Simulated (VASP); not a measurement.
Input and output of a VASP PBEsol single-point calculation on GaP (distorted wurtzite)

INCAR

```
LASPH = .TRUE.
PREC = Accurate
LREAL = .FALSE.
NELM = 120
SIGMA = 0.02
ISIF = 2
GGA = PS
EDIFF = 1E-7
ISMEAR = -1
IBRION = -1
NSW = 0
LCHARG = .FALSE.
ENCUT = 520
NBANDS = 26
LWAVE = .FALSE.
```

KPOINTS

```
KPOINTS created by Atomic Simulation Environment
0
Gamma
6 6 4
0 0 0
```

POSCAR

```
Ga P
 1.0000000000000000
     3.9224999999999999    0.0126000000000000   -0.1047000000000000
    -1.9503999999999999    3.1023999999999998    0.1542000000000000
    -0.1727000000000000    0.1940000000000000    6.2698999999999998
 Ga  P
   2   2
Cartesian
 -0.1314505500000001  2.2658810400000000  6.2911792499999999
  1.8844684900000002  1.1273825599999998  3.0978404700000000
 -0.1356063300000000  2.1250932600000003  2.3479403899999998
  1.8031259099999997  1.2284823599999999  5.3940986700000000
```

VASP ran with the recommended PBE PAW datasets (36 valence electrons in the cell).

Command

```
mpirun -np 1 vasp_std
```

OSZICAR

```
N       E                     dE             d eps       ncg     rms          rms(c)
DAV:   1     0.246016541159E+03    0.24602E+03   -0.17258E+04  4058   0.212E+03
DAV:   2     0.945508463508E+01   -0.23656E+03   -0.22693E+03  4272   0.446E+02
DAV:   3    -0.191924987631E+02   -0.28648E+02   -0.28255E+02  4938   0.125E+02
DAV:   4    -0.201211901507E+02   -0.92869E+00   -0.92585E+00  4640   0.230E+01
DAV:   5    -0.201475281163E+02   -0.26338E-01   -0.26312E-01  5402   0.359E+00    0.633E+00
DAV:   6    -0.195797482366E+02    0.56778E+00   -0.87633E-01  5748   0.156E+01    0.378E+00
DAV:   7    -0.194912870270E+02    0.88461E-01   -0.43229E-01  4952   0.406E+00    0.137E+00
DAV:   8    -0.194877955922E+02    0.34914E-02   -0.79096E-02  4920   0.361E+00    0.314E-01
DAV:   9    -0.194872602509E+02    0.53534E-03   -0.10065E-02  5070   0.183E+00    0.102E-01
DAV:  10    -0.194872468901E+02    0.13361E-04   -0.15882E-03  5330   0.489E-01    0.637E-02
DAV:  11    -0.194873061648E+02   -0.59275E-04   -0.21865E-04  4750   0.108E-01    0.241E-02
DAV:  12    -0.194872997977E+02    0.63671E-05   -0.26476E-05  5750   0.499E-02    0.142E-02
DAV:  13    -0.194873014275E+02   -0.16298E-05   -0.61129E-06  4424   0.150E-02    0.361E-03
DAV:  14    -0.194873013420E+02    0.85476E-07   -0.48241E-07  5010   0.107E-02
   1 F= -.19487301E+02 E0= -.19487301E+02  d E =-.273135E-07
```

From OUTCAR

```
k-points           NKPTS =     76   k-points in BZ     NKDIM =     76   number of bands    NBANDS=     26

   NELECT =      36.0000    total number of electrons

   dimension x,y,z NGX =    30 NGY =   28 NGZ =   48
   dimension x,y,z NGXF=    60 NGYF=   56 NGZF=   96

  energy-cutoff  :      520.00
  volume of cell :       76.32
      direct lattice vectors                 reciprocal lattice vectors
     3.922500000  0.012600000 -0.104700000     0.254480921  0.159883173  0.002062476
    -1.950400000  3.102400000  0.154200000    -0.001301276  0.322010020 -0.009999310
    -0.172700000  0.194000000  6.269900000     0.004281537 -0.005249554  0.159772538

 k-points in reciprocal lattice and weights: KPOINTS created by Atomic Simulation Env
   0.00000000  0.00000000  0.00000000       0.007
   0.16666667  0.00000000  0.00000000       0.014
   0.33333333  0.00000000  0.00000000       0.014
   0.50000000  0.00000000 -0.00000000       0.007
  -0.00000000  0.16666667  0.00000000       0.014
   0.16666667  0.16666667 -0.00000000       0.014
   0.33333333  0.16666667  0.00000000       0.014
   0.50000000  0.16666667  0.00000000       0.014
   ...

 E-fermi :   5.8288

 k-point     1 :       0.0000    0.0000    0.0000
  band No.  band energies     occupation
      1      -9.6174      2.00000
      2      -9.5195      2.00000
      3      -9.5030      2.00000
      4      -9.4854      2.00000
      5      -9.4396      2.00000
      6      -9.4256      2.00000
      7      -9.4114      2.00000
      8      -9.3992      2.00000
      9      -9.3435      2.00000
     10      -9.3253      2.00000
     11      -7.7899      2.00000
     12      -5.5502      2.00000
     13      -1.9688      2.00000
     14       3.8417      2.00000
     15       4.2183      2.00000
     16       4.8033      2.00000
     17       5.3032      2.00000
     18       5.5782      1.99999
     19       6.7961      0.00000
     20       7.2676      0.00000
     21       8.5488      0.00000
     22       9.1896      0.00000
     23       9.6057      0.00000
     24      10.3979      0.00000
     25      11.4516      0.00000
     26      12.8569      0.00000

 k-point     2 :       0.1667    0.0000    0.0000
  band No.  band energies     occupation
      1      -9.6277      2.00000
      2      -9.5294      2.00000
      3      -9.4985      2.00000
      4      -9.4770      2.00000
      5      -9.4402      2.00000
      6      -9.4211      2.00000
      7      -9.4083      2.00000
      8      -9.4004      2.00000
      9      -9.3458      2.00000
     10      -9.3264      2.00000
     11      -7.4591      2.00000
     12      -5.2854      2.00000
     13      -1.7865      2.00000
     14       1.9935      2.00000
     15       3.2621      2.00000
     16       3.7250      2.00000
     17       4.4625      2.00000
     18       5.2523      2.00000
     19       7.7776      0.00000
     20       8.2399      0.00000
     21       8.9561      0.00000
     22       9.5856      0.00000
     23      10.2860      0.00000
     24      11.0519      0.00000
     25      11.5612      0.00000
     26      12.1216      0.00000

 k-point     3 :       0.3333    0.0000    0.0000
  band No.  band energies     occupation
      1      -9.6526      2.00000
      2      -9.5582      2.00000
      3      -9.4855      2.00000
      4      -9.4708      2.00000
      5      -9.4259      2.00000
      6      -9.4128      2.00000
      7      -9.4075      2.00000
      8      -9.3871      2.00000
      9      -9.3545      2.00000
     10      -9.3214      2.00000
     11      -6.5601      2.00000
     12      -4.6869      2.00000
     13      -1.7487      2.00000
     14       0.4069      2.00000
     15       0.7882      2.00000
     16       3.0215      2.00000
     17       3.3394      2.00000
     18       4.6287      2.00000
     19       7.3908      0.00000
     20       8.5100      0.00000
     21       9.2879      0.00000
     22      10.0366      0.00000
     23      10.5859      0.00000
     24      12.2189      0.00000
     25      12.6459      0.00000
     26      13.5235      0.00000

 k-point     4 :       0.5000    0.0000   -0.0000
  band No.  band energies     occupation
      1      -9.6657      2.00000
      2      -9.5734      2.00000
      3      -9.4811      2.00000
      4      -9.4672      2.00000
      5      -9.4234      2.00000
      6      -9.4079      2.00000
      7      -9.4021      2.00000
      8      -9.3789      2.00000
      9      -9.3584      2.00000
     10      -9.3163      2.00000
     11      -5.7263      2.00000
     12      -4.6159      2.00000
     13      -1.9283      2.00000
     14      -0.6638      2.00000
     15       0.6407      2.00000
     16       2.3570      2.00000
     17       2.8299      2.00000
     18       4.3647      2.00000
     19       7.1720      0.00000
     20       8.3844      0.00000
     21       9.1379      0.00000
     22      10.4756      0.00000
     23      10.9236      0.00000
     24      11.6002      0.00000
     25      13.1012      0.00000
     26      14.9977      0.00000

 k-point     5 :      -0.0000    0.1667    0.0000
  band No.  band energies     occupation
      1      -9.6292      2.00000
      2      -9.5367      2.00000
      3      -9.4876      2.00000
      4      -9.4727      2.00000
      5      -9.4348      2.00000
      6      -9.4278      2.00000
      7      -9.4127      2.00000
      8      -9.4013      2.00000
      9      -9.3518      2.00000
     10      -9.3220      2.00000
     11      -7.4037      2.00000
     12      -5.2359      2.00000
     13      -1.7203      2.00000
     14       2.3791      2.00000
     15       3.1501      2.00000
     16       3.5675      2.00000
     17       4.3877      2.00000
     18       4.9405      2.00000
     19       7.2405      0.00000
     20       8.0379      0.00000
     21       9.2947      0.00000
     22       9.4705      0.00000
     23       9.8403      0.00000
     24      11.4787      0.00000
     25      11.6369      0.00000
     26      12.3496      0.00000

 k-point     6 :       0.1667    0.1667   -0.0000
  band No.  band energies     occupation
      1      -9.6498      2.00000
      2      -9.5563      2.00000
      3      -9.4805      2.00000
      4      -9.4621      2.00000
      5      -9.4299      2.00000
      6      -9.4196      2.00000
      7      -9.4106      2.00000
      8      -9.3915      2.00000
      9      -9.3582      2.00000
     10      -9.3193      2.00000
     11      -6.7367      2.00000
     12      -4.7453      2.00000
     13      -1.5430      2.00000
     14       0.8837      2.00000
     15       1.5120      2.00000
     16       2.3797      2.00000
     17       3.5975      2.00000
     18       4.3404      2.00000
     19       8.0689      0.00000
     20       8.6455      0.00000
     21       9.1817      0.00000
     22       9.6888      0.00000
     23      10.2956      0.00000
     24      10.9532      0.00000
     25      11.7587      0.00000
     26      13.0848      0.00000

 k-point     7 :       0.3333    0.1667    0.0000
  band No.  band energies     occupation
      1      -9.6636      2.00000
      2      -9.5727      2.00000
      3      -9.4806      2.00000
      4      -9.4583      2.00000
      5      -9.4234      2.00000
      6      -9.4127      2.00000
      7      -9.4065      2.00000
      8      -9.3812      2.00000
      9      -9.3577      2.00000
     10      -9.3188      2.00000
     11      -5.7109      2.00000
     12      -4.4641      2.00000
     13      -1.7489      2.00000
     14      -0.3324      2.00000
     15       0.7342      2.00000
     16       1.5951      2.00000
     17       2.5741      2.00000
     18       3.4491      2.00000
     19       8.0629      0.00000
     20       9.0753      0.00000
     21       9.5473      0.00000
     22      10.7711      0.00000
     23      10.9909      0.00000
     24      11.7900      0.00000
     25      12.5698      0.00000
     26      12.8775      0.00000

 k-point     8 :       0.5000    0.1667    0.0000
  band No.  band energies     occupation
      1      -9.6563      2.00000
      2      -9.5685      2.00000
      3      -9.4866      2.00000
      4      -9.4609      2.00000
      5      -9.4256      2.00000
      6      -9.4129      2.00000
      7      -9.4058      2.00000
      8      -9.3845      2.00000
      9      -9.3505      2.00000
     10      -9.3244      2.00000
     11      -5.8693      2.00000
     12      -4.4649      2.00000
     13      -1.7795      2.00000
     14      -0.0920      2.00000
     15       0.6776      2.00000
     16       1.5611      2.00000
     17       2.6286      2.00000
     18       3.3088      2.00000
     19       8.0069      0.00000
     20       9.1823      0.00000
     21       9.6773      0.00000
     22      10.9913      0.00000
     23      11.4498      0.00000
     24      12.0013      0.00000
     25      13.0855      0.00000
     26      13.9911      0.00000

 ...

  Total       -0.7188616      6.1382213      1.9064367      0.0967388     -1.6331621      0.7754196
  in kB      -15.0911065    128.8600706     40.0219470      2.0308445    -34.2850757     16.2784338
  external PRESSURE =      51.2636370 kB  Pullay stress =       0.0000000 kB

 POSITION                                       TOTAL-FORCE (eV/Angst)
 -----------------------------------------------------------------------------------
     -0.13145      2.26588      6.29118        -0.226286     -1.159471      0.187128
      1.88447      1.12738      3.09784        -0.437506      0.182772     -0.406229
     -0.13561      2.12509      2.34794         0.474905     -0.266215      0.111770
      1.80313      1.22848      5.39410         0.188888      1.242914      0.107332
 -----------------------------------------------------------------------------------
    total drift:                               -0.000262     -0.000139      0.000119

  FREE ENERGIE OF THE ION-ELECTRON SYSTEM (eV)
  ---------------------------------------------------
  free  energy   TOTEN  =       -19.4873013420 eV

  energy  without entropy=      -19.4873013147  energy(sigma->0) =      -19.48730133
```

- gap between bands v and c on the k mesh: 0.50 eV
- least direct gap on the k mesh: 1.22 eV
- pressure: 5.1 GPa
- largest force: 1.26 eV/Å

Band v is the last that the valence electrons fill when counted band by band, and c is the next.

The run took about 2.8 min on one core of a shared host (Intel Xeon Platinum 8488C) and held 0.26 GiB at most.
